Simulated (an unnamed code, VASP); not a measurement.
**Mo (100) in two plane-wave programs**

One calculation is typed for both programs; each brings its own data sets. How far apart do they land? Of the first pair: The structure shown is the start of the unnamed-code relaxation below; VASP solves that cell, so the two are compared at the walk's first step.

Method: plane waves, with VASP 6.6.1 beside it; PBEsol, in the unnamed code.

## (1) The structure

The cell holds 5 atoms: 5 Mo. Cell: a = 3.150 Å, b = 3.150 Å, c = 24.300 Å, α = 90.0°, β = 90.0°, γ = 90.0°. Vacuum lies along c.

## (2) the unnamed code: relaxation, PBEsol

The unnamed code runs on its default PAW (the set named soft_2) files.

The two programs are compared at the cell with which this relaxation starts, whose forces are those of its first step.

input.yaml reads:

```yaml
crystal:
  lattice:
    - [3.15, 0.0, 0.0]
    - [0.0, 3.15, 0.0]
    - [0.0, 0.0, 24.3]
  atoms:
    - { symbol: Mo, position: [0.0, 0.0, 0.3703703704] }
    - { symbol: Mo, position: [0.5, 0.5, 0.4351851852] }
    - { symbol: Mo, position: [0.0, 0.0, 0.5] }
    - { symbol: Mo, position: [0.5, 0.5, 0.5648148148] }
    - { symbol: Mo, position: [0.0, 0.0, 0.6296296296] }
kpoints:
  mp_grid: { grid: [10, 10, 1] }
hamiltonian:
  xc: pbesol
scf:
  occupations: { method: fermi_dirac, width: 0.1 }
  convergence: { dr2_threshold: 1.0e-08 }
efield:
  axis: 3
  dipole_correction: true
  ramp_position: 0.97
  ramp_width: 0.06
relax:
  f_tol: 0.02
  max_steps: 60
  constraints: [{ sites: [0, 1] }]
output:
  write_potential: true
  write_density: true
  volumetric_format: npy
```

The run is started by

```bash
$ dft run input.yaml --threads 4 --pin off --max-ram 12288MiB --backend cpu --events-out ev --progress --plain --runs-dir out
```

Numbers of over 12 decimals in the logs are rounded to 6 here.

Log:

```text
Engine: dft, aarch64-unknown-linux-gnu
Pseudopotentials: kind: paw
Pseudopotential: Mo, paw, valence charge 14, recommended cutoff 420 eV (normal), Mo.paw
Functional definition: PBEsol
  exchange = pbesol_x
  correlation = pbesol_c
Crystal: 5 atoms, lattice volume = 241.117 Å³
Basis set: ecut = 420 eV, 4761 PW (Γ), exchange–correlation on 48×48×360 points (8 copies of the dense FFT grid, shifted against one another)
Bands: 42, of which v1, the nominal top of the filled ones, is band 35 counted from 1 (34 counted from 0)
Symmetry: 8 space group operations
k-points: 21 of 100
Non-local potential: Mo, projectors of the file, l = 0: 3, l = 1: 2, l = 2: 2, l = 3: 1
PAW form: soft (Blöchl's): semilocal exchange-correlation on the pseudo side does not see the compensation charge
PAW frozen core: Mo, regenerated for the run's functional, and the local potential with it (the file was generated under x = pbe(κ = 0.804, μ = 0.219515), c = pbe(β = 0.066725))
PAW one-centre angular grid: Mo, 590 points (default); XC on 64 Gauss nodes
Initial density: superposition of atomic densities (neutral atoms: chi_scale 0, normalization atom), corrected by the library's trained network
Initial wavefunctions: pseudopotential atomic-orbital guess
Functional: x = pbesol(κ = 0.804, μ = 0.123457), c = pbesol(β = 0.046)
SCF iter   1: F=—  HF=-24482.560669 eV  |F-HF|=—  |Δ(HF+E_count)|=         —  Δρ=7.89e-3  dr2=4.62e-1  ethr=1.77e-3  p=0.000 e·Å  D=1.23e-14 V/Å  ΔV_dip=-0.00 eV  dr2_dipole=1.62e-8  V_vac-E_F(+/−)=4.11/4.11 eV  ⟨swp⟩=8.5  Hψ=4180  notcnv=0
efield: sawtooth ramp at fractional position 0.9700 (set: `efield.ramp_position`, or a place that a band, a saddle search or an elastic batch's reference lends), width 0.0600; the density the first Hamiltonian is built on has a dipole p = 0.000 e·Å; the dipole correction subtracts the counter field D = 1.23e-14 V/Å, which shifts the + side's vacuum level by -0.00 eV against the − side's; the planar-averaged density in the ramp window peaks in size at 8.8e-6 e/Å³
preconditioner: auto → LDOS  [metal: Δε(μ)=0.010 eV  Ē_g=3.513 eV  σ=0.100 eV  W_gap=0.03  n_scr=44 (ndim 8)  ℏωp=13.1 eV  f_vac=0.585  D(μ)=7.61/eV (n_scr^D=62)  β→1.0]
SCF iter   2: F=—  HF=-24482.538186 eV  |F-HF|=—  |Δ(HF+E_count)|=   2.25e-2  Δρ=4.47e-3  dr2=1.03e-1  ethr=6.60e-4  p=0.000 e·Å  D=1.49e-6 V/Å  ΔV_dip=-0.00 eV  dr2_dipole=3.28e-8  V_vac-E_F(+/−)=4.05/4.05 eV  ⟨swp⟩=2.1  Hψ=1459  notcnv=0
SCF iter   3: F=—  HF=-24482.527743 eV  |F-HF|=—  |Δ(HF+E_count)|=   1.04e-2  Δρ=1.41e-3  dr2=9.70e-3  ethr=1.47e-4  p=-0.000 e·Å  D=-1.84e-7 V/Å  ΔV_dip=0.00 eV  dr2_dipole=1.47e-9  V_vac-E_F(+/−)=4.06/4.06 eV  ⟨swp⟩=2.0  Hψ=1291  notcnv=0
SCF iter   4: F=—  HF=-24482.527050 eV  |F-HF|=—  |Δ(HF+E_count)|=   6.92e-4  Δρ=3.18e-4  dr2=7.64e-4  ethr=1.39e-5  p=0.000 e·Å  D=2.85e-7 V/Å  ΔV_dip=-0.00 eV  dr2_dipole=2.43e-11  V_vac-E_F(+/−)=4.06/4.06 eV  ⟨swp⟩=2.3  Hψ=1186  notcnv=0
SCF iter   5: F=—  HF=-24482.527039 eV  |F-HF|=—  |Δ(HF+E_count)|=   1.16e-5  Δρ=9.13e-5  dr2=4.40e-5  ethr=1.09e-6  p=0.000 e·Å  D=3.09e-8 V/Å  ΔV_dip=-0.00 eV  dr2_dipole=7.76e-12  V_vac-E_F(+/−)=4.06/4.06 eV  ⟨swp⟩=2.1  Hψ=1151  notcnv=0
SCF iter   6: F=—  HF=-24482.527064 eV  |F-HF|=—  |Δ(HF+E_count)|=   2.52e-5  Δρ=4.03e-5  dr2=6.00e-6  ethr=6.29e-8  p=-0.000 e·Å  D=-9.37e-8 V/Å  ΔV_dip=0.00 eV  dr2_dipole=1.91e-13  V_vac-E_F(+/−)=4.07/4.07 eV  ⟨swp⟩=2.2  Hψ=1259  notcnv=0
SCF iter   7: F=—  HF=-24482.527379 eV  |F-HF|=—  |Δ(HF+E_count)|=   3.15e-4  Δρ=1.19e-5  dr2=1.46e-6  ethr=8.57e-9  p=-0.000 e·Å  D=-8.57e-8 V/Å  ΔV_dip=0.00 eV  dr2_dipole=5.88e-12  V_vac-E_F(+/−)=4.07/4.07 eV  ⟨swp⟩=2.4  Hψ=1388  notcnv=0
SCF iter   8: F=—  HF=-24482.527380 eV  |F-HF|=—  |Δ(HF+E_count)|=   5.43e-7  Δρ=4.99e-6  dr2=1.39e-7  ethr=2.08e-9  p=-0.000 e·Å  D=-4.64e-8 V/Å  ΔV_dip=0.00 eV  dr2_dipole=5.91e-14  V_vac-E_F(+/−)=4.07/4.07 eV  ⟨swp⟩=2.1  Hψ=1135  notcnv=0
SCF iter   9: F=—  HF=-24482.527380 eV  |F-HF|=—  |Δ(HF+E_count)|=   1.22e-7  Δρ=1.86e-6  dr2=1.61e-8  ethr=1.99e-10  p=-0.000 e·Å  D=-2.05e-8 V/Å  ΔV_dip=0.00 eV  dr2_dipole=2.96e-14  V_vac-E_F(+/−)=4.07/4.07 eV  ⟨swp⟩=2.9  Hψ=1573  notcnv=0
SCF iter  10: F=-24482.527380 eV  HF=-24482.527380 eV  |F-HF|=9.71e-10  |Δ(HF+E_count)|=   2.41e-8  Δρ=5.54e-7  dr2=2.86e-9  ethr=1.43e-11  p=-0.000 e·Å  D=-6.20e-9 V/Å  ΔV_dip=0.00 eV  dr2_dipole=2.62e-12  V_vac-E_F(+/−)=4.07/4.07 eV  ⟨swp⟩=10.2  Hψ=6251  notcnv=0
SCF 1 converged in 10 iterations: F = -24482.527380 eV  dr2 = 2.86e-9
  greatest PAW one-centre occupation: 0.999 electrons in one spin orbital (limit 2), on the Mo atom at site 4 (counted from 0), in its partial waves of l = 0
relax step   1: F+E_penalty+E_count = -24482.52737989 eV  Δ(F+E_penalty+E_count) = +0.000e0 eV  max|allowed force component| = 1.709e0 eV/Å  Δτ_max = 0.0000 Å  (10 SCF iters, accepted)
[...]
relax step   4: F+E_penalty+E_count = -24482.75193794 eV  Δ(F+E_penalty+E_count) = -3.018e-2 eV  max|allowed force component| = 3.407e-2 eV/Å  Δτ_max = 0.0838 Å  (10 SCF iters, accepted)
[...]
relax step   5: F+E_penalty+E_count = -24482.75199166 eV  Δ(F+E_penalty+E_count) = -5.372e-5 eV  max|allowed force component| = 8.590e-3 eV/Å  Δτ_max = 0.0022 Å  (6 SCF iters, accepted)
NSCF: frozen V_eff on 21 k-points
the band table was solved once a step of the walk had ended and its energy, with any forces and stress, was formed, with the checks that follow a solve (4102 applications of the Hamiltonian). They found nothing against the state; the energy, forces and stress were not computed again (output.eigenvalues in the input reference)
WARN: The output density's exchange-correlation potential varies sharply where the density is thin. Do not read a vacuum level from v_tot or v_xc, or from such a field of the output density. On a cell that repeats whose density bears no net charge and no dipole along the vacuum's axis use v_es (v_loc + v_h of the components); under efield.dipole_correction with no amplitude use v_es + v_field, which holds any externa [...]
SCF converged after 6 iterations
Free energy (F): -24482.751992 eV
Harris-Foulkes:  -24482.751992 eV  (|F-HF|=3.70e-9)
Internal energy: -24482.533926 eV  (E = F + TS)
E sigma→0 (E₀):  -24482.642959 eV
Entropy (-TS):   -0.218065 eV (-43.613 meV/atom)
Fermi energy:    4.109702 eV
Dipole field:    D = 0.003745 V/Å  (p = 0.004990 e·Å, saw-weighted, corrected)
Work function:   Φ+ = 4.0034 eV   Φ− = 4.0944 eV
Levels:          The Fermi level and band energies are counted from a zero that moves with the ramp; work functions are not
--- Per-component energies (eV) ---
  E_band       = -1442.360486
  E_kinetic    = 2199.658667
  E_local      = -89615.679129  (includes V_loc(G=0)·N_el)
  E_nonlocal   = 728.119374
  E_hartree    = 43553.925414
  E_xc         = -906.355997
  E_vxc        = -1134.823247  (∫ρ·V_xc dr)
  E_paw        = -15720.311709  (= ΣΔE_a)
  E_vpaw       = -727.498942  (= ΣTr[D̂ρ^β])
  E_aug_tail   = 0.000193  (compensation charges beyond the density's cutoff)
  E_efield     = 0.000009  (sawtooth field / dipole correction)
  E_vefield    = 0.017399  (∫n·V_field dr)
  E_ewald      = 35277.062756
  E_core_change = 1.046497  (= ΣΔE_core)
  E_smearing   = -0.218065  (= −TS)
  E_closure    = 0.000000  (closes the sum)
  Σ components = -24482.751992   (vs F -24482.751992, Δ=0.00e0)
--- Forces (eV/Å), atoms counted from 1 ---
  atom   1  Mo    -0.00000000     0.00000000     1.34665700
  atom   2  Mo     0.00000000     0.00000000    -1.34328385
  atom   3  Mo    -0.00000000     0.00000000    -0.00859045
  atom   4  Mo    -0.00000000     0.00000000     0.00559335
  atom   5  Mo    -0.00000000     0.00000000    -0.00031089
  max |Σ_I F_I| component: 6.52e-5 eV/Å
--- Band table (eV; the first three rows and the last of 21) ---
  k-point 0: bands = [... 31 lower, 3.2992, 3.2992, 3.7194, 3.9954, 4.0128, 4.0128, 4.0377, 4.0941, ... 3 higher]
  k-point 1: bands = [... 31 lower, 3.2521, 3.4384, 3.5732, 3.6209, 4.0607, 4.2468, 4.4480, 4.7075, ... 3 higher]
  k-point 2: bands = [... 31 lower, 2.9466, 3.2767, 3.3332, 3.4779, 4.4695, 4.6269, 4.7924, 4.7985, ... 3 higher]
  k-point 20: bands = [... 31 lower, 3.4191, 3.4191, 5.4547, 5.6264, 5.9139, 5.9139, 5.9770, 6.3062, ... 3 higher]
--- Relaxed structure (5 steps of the walk, 5 accepted, 0 SCFs on fresh bases) ---
  F+E_penalty+E_count = -24482.75199166 eV   max|allowed force component| = 8.590e-3 eV/Å
  atoms:
    - { symbol: Mo, position: [0.0, 0.0, 0.3703703704] }
    - { symbol: Mo, position: [0.5, 0.5, 0.4351851852] }
    - { symbol: Mo, position: [0, 0.0, 0.497263] }
    - { symbol: Mo, position: [0.5, 0.5, 0.564057] }
    - { symbol: Mo, position: [0, 0.0, 0.619483] }
```

It took 20 s on 4 threads of Arm Neoverse V2, shared host; peak memory 0.62 GiB.

Reading the cycles: dr2 is the Hartree energy of the density residual (eV), the measure of convergence; HF is the Harris–Foulkes estimate of the energy, which meets the free energy F at convergence.

## (3) VASP: single point, PBEsol, start cell, pair 1

The same cell, functional, mesh and smearing now go to VASP, with its own data sets.

Lines of VASP's logs that name or quote its potential files are left out.

INCAR reads:

```
SYSTEM = Mo
PREC = Accurate
ENCUT = 400
EDIFF = 1E-06
NELM = 120
ISMEAR = -1
SIGMA = 0.1
LREAL = .FALSE.
ALGO = Normal
GGA = PS
NBANDS = 43
LASPH = .TRUE.
LORBIT = 11
LWAVE = .FALSE.
LCHARG = .FALSE.
ISIF = 2
LDIPOL = .TRUE.
IDIPOL = 3
DIPOL = 0.5 0.5 0.5
LVHAR = .TRUE.
GGA_COMPAT = .FALSE.
NELMDL = -8
KPAR = 4
```

POSCAR reads:

```
Mo
1.0
    3.1500000000      0.0000000000      0.0000000000
    0.0000000000      3.1500000000      0.0000000000
    0.0000000000      0.0000000000     24.3000000000
Mo
5
Direct
    0.0000000000      0.0000000000      0.3703703704
    0.5000000000      0.5000000000      0.4351851852
    0.0000000000      0.0000000000      0.5000000000
    0.5000000000      0.5000000000      0.5648148148
    0.0000000000      0.0000000000      0.6296296296
```

KPOINTS reads:

```
Automatic mesh
0
Gamma
10 10 1
0 0 0
```

Potentials, in the order of the species: Mo_sv (PBE family, release 64).

The run is started by

```bash
$ mpirun -np 4 vasp_std
```

Log:

```text
[banner, memory and clock lines left out]
running    4 mpi-ranks, on    1 nodes
 distrk:  each k-point on    1 cores,    4 groups
 distr:  one band on    1 cores,    1 groups

 POSCAR found type information on POSCAR Mo
 POSCAR found :  1 types and       5 ions
|                                                                             |
|               ----> ADVICE to this user running VASP <----                  |
|                                                                             |
|     You enforced a specific xc type in the INCAR file but a different       |
|     [... a line on the potential file left out ...]
|     I HOPE YOU KNOW WHAT YOU ARE DOING!                                     |
|                                                                             |

 LDA part: xc-table for (Slater+PW92), standard interpolation
 POSCAR, INCAR and KPOINTS ok, starting setup
 FFT: planning ... GRIDC
 FFT: planning ... GRID_SOFT
 FFT: planning ... GRID
 WAVECAR not read
 entering main loop
       N       E                     dE             d eps       ncg     rms          rms(c)
DAV:   1     0.570905757278E+03    0.57091E+03   -0.41441E+04  2534   0.120E+03
DAV:   2    -0.386110967570E+02   -0.60952E+03   -0.59638E+03  2102   0.393E+02
DAV:   3    -0.590789857053E+02   -0.20468E+02   -0.19863E+02  2349   0.601E+01
DAV:   4    -0.598390813762E+02   -0.76010E+00   -0.74589E+00  2468   0.864E+00
DAV:   5    -0.598643101116E+02   -0.25229E-01   -0.25070E-01  2421   0.134E+00
DAV:   6    -0.598650587489E+02   -0.74864E-03   -0.74630E-03  2497   0.209E-01
DAV:   7    -0.598650861505E+02   -0.27402E-04   -0.27309E-04  2278   0.362E-02
DAV:   8    -0.598650875456E+02   -0.13951E-05   -0.13874E-05  1969   0.675E-03    0.299E+01
DAV:   9    -0.619564693448E+02   -0.20914E+01   -0.73926E+01  2358   0.330E+01    0.209E+01
DAV:  10    -0.671018429424E+02   -0.51454E+01   -0.18231E+02  2434   0.434E+01    0.233E+01
DAV:  11    -0.546864257703E+02    0.12415E+02   -0.98093E+01  2404   0.257E+01    0.640E+00
DAV:  12    -0.542332985692E+02    0.45313E+00   -0.43205E+00  2274   0.861E+00    0.361E+00
DAV:  13    -0.542189638761E+02    0.14335E-01   -0.27434E-01  2303   0.197E+00    0.342E+00
DAV:  14    -0.541296732835E+02    0.89291E-01   -0.20604E-01  2267   0.286E+00    0.133E+00
[...]
DAV:  22    -0.541134961678E+02   -0.33294E-04   -0.30383E-05  2260   0.325E-02    0.771E-03
DAV:  23    -0.541135324206E+02   -0.36253E-04   -0.17551E-05  2203   0.262E-02    0.819E-03
DAV:  24    -0.541135537133E+02   -0.21293E-04   -0.71679E-06  1811   0.157E-02    0.296E-03
DAV:  25    -0.541135606682E+02   -0.69549E-05   -0.12810E-06  1279   0.425E-03    0.145E-03
DAV:  26    -0.541135625681E+02   -0.18999E-05   -0.20226E-07  1182   0.241E-03    0.820E-04
DAV:  27    -0.541135636132E+02   -0.10452E-05   -0.15989E-07  1150   0.197E-03    0.513E-04
DAV:  28    -0.541135647644E+02   -0.11512E-05   -0.90416E-08  1146   0.891E-04    0.338E-04
DAV:  29    -0.541135656077E+02   -0.84331E-06   -0.25207E-08  1052   0.735E-04
   1 F= -.54113566E+02 E0= -.53994900E+02  d E =-.237331E+00
```

(Part 1 of 2 ends here.)

[Lines on the potential files, build, host, timing and source positions are cut from VASP's logs without a mark.]

[Logs are printed without paths, hosts, clocks, repeated set-up lines and the standing remarks that a program may print on its own settings, such as how far it seeks lower states.]

[Hosts, paths, dates, database ids (printed as entryN), source tags and the programs' standing remarks are cut or masked in the printed files.]

[VASP runs that did not converge can be left out without a line of their own.]
